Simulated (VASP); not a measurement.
OSZICAR of a VASP run on Zn4S4 (pure zincblende ZnS, conventional cubic cell):

### OSZICAR
```
       N       E                     dE             d eps       ncg     rms          rms(c)
DAV:   1     0.519695747155E+03    0.51970E+03   -0.58878E+00  1114   0.315E+01    0.109E+01
DAV:   2     0.518411343383E+03   -0.12844E+01   -0.10537E+01   932   0.229E+01    0.373E+01
DAV:   3     0.517294033995E+03   -0.11173E+01   -0.13224E+00   882   0.701E+00    0.436E+01
DAV:   4     0.517896973703E+03    0.60294E+00   -0.97943E-01   876   0.431E+00    0.307E+01
DAV:   5     0.521878656100E+03    0.39817E+01   -0.11120E+00   868   0.489E+00    0.143E+01
DAV:   6     0.522654213213E+03    0.77556E+00   -0.89659E-02   917   0.178E+00    0.132E+01
DAV:   7     0.522176359724E+03   -0.47785E+00   -0.39690E-02   882   0.101E+00    0.160E+01
DAV:   8     0.524404539570E+03    0.22282E+01   -0.44346E-01   868   0.393E+00    0.708E+00
DAV:   9     0.524863511710E+03    0.45897E+00   -0.36602E-01   860   0.533E+00    0.125E+00
DAV:  10     0.525146812242E+03    0.28330E+00   -0.23172E-02   906   0.113E+00    0.150E+00
DAV:  11     0.525162649553E+03    0.15837E-01   -0.13995E-02   951   0.527E-01    0.747E-01
DAV:  12     0.525329456309E+03    0.16681E+00   -0.32716E-03   926   0.395E-01    0.876E-01
DAV:  13     0.525419930533E+03    0.90474E-01   -0.16763E-03   967   0.182E-01    0.716E-01
DAV:  14     0.525574971088E+03    0.15504E+00   -0.18735E-03   910   0.253E-01    0.205E-01
DAV:  15     0.525609888566E+03    0.34917E-01   -0.11171E-03   901   0.249E-01    0.308E-01
DAV:  16     0.525590362850E+03   -0.19526E-01   -0.39599E-04   866   0.126E-01    0.378E-01
DAV:  17     0.525607712088E+03    0.17349E-01   -0.29475E-05   927   0.421E-02    0.199E-01
DAV:  18     0.525618714330E+03    0.11002E-01   -0.71265E-06   830   0.184E-02    0.646E-02
DAV:  19     0.525624301560E+03    0.55872E-02   -0.38134E-06   736   0.111E-02    0.124E-02
DAV:  20     0.525623833350E+03   -0.46821E-03   -0.10520E-06   445   0.632E-03    0.178E-02
DAV:  21     0.525626632836E+03    0.27995E-02   -0.82615E-07   527   0.100E-02    0.288E-03
DAV:  22     0.525626100208E+03   -0.53263E-03   -0.25365E-07   442   0.564E-03    0.218E-03
DAV:  23     0.525626444811E+03    0.34460E-03   -0.45928E-08   433   0.199E-03    0.396E-03
DAV:  24     0.525626821836E+03    0.37703E-03   -0.34028E-08   430   0.107E-03    0.539E-03
DAV:  25     0.525626695717E+03   -0.12612E-03   -0.13075E-08   430   0.730E-04    0.320E-03
DAV:  26     0.525626365394E+03   -0.33032E-03   -0.48093E-09   430   0.634E-04    0.751E-04
DAV:  27     0.525626279782E+03   -0.85612E-04   -0.22090E-09   430   0.293E-04    0.725E-04
DAV:  28     0.525626141633E+03   -0.13815E-03   -0.17188E-09   430   0.399E-04    0.367E-04
DAV:  29     0.525626115677E+03   -0.25956E-04   -0.57851E-10   430   0.175E-04    0.400E-04
DAV:  30     0.525626106219E+03   -0.94586E-05   -0.13226E-10   430   0.673E-05    0.296E-04
DAV:  31     0.525626097413E+03   -0.88057E-05   -0.40775E-11   430   0.542E-05    0.250E-04
DAV:  32     0.525626084181E+03   -0.13232E-04   -0.18457E-11   430   0.290E-05    0.904E-05
DAV:  33     0.525626080508E+03   -0.36734E-05   -0.32551E-12   430   0.197E-05    0.349E-05
DAV:  34     0.525626079960E+03   -0.54759E-06    0.13415E-11   430   0.148E-05
   1 F= 0.52562608E+03 E0= 0.52562608E+03  d E =-.119285E-11
```

Problem. Which electronic solver shows in the log?

Solution. It is blocked Davidson (ALGO = Normal, or the opening steps of other solvers). The INCAR had ALGO = Normal.

Problem. Can the final energy be trusted as converged?

Solution. Self-consistency was reached. It stopped with EDIFF = 1E-6, NELM = 200 (modified Becke-Johnson potential (mBJ), plane waves, VASP's PBE PAW potentials (set 64)). mBJ is a potential without an energy functional, so only the levels count.

The cell is a supercell. The cell's shape comes from a PBE relaxation.
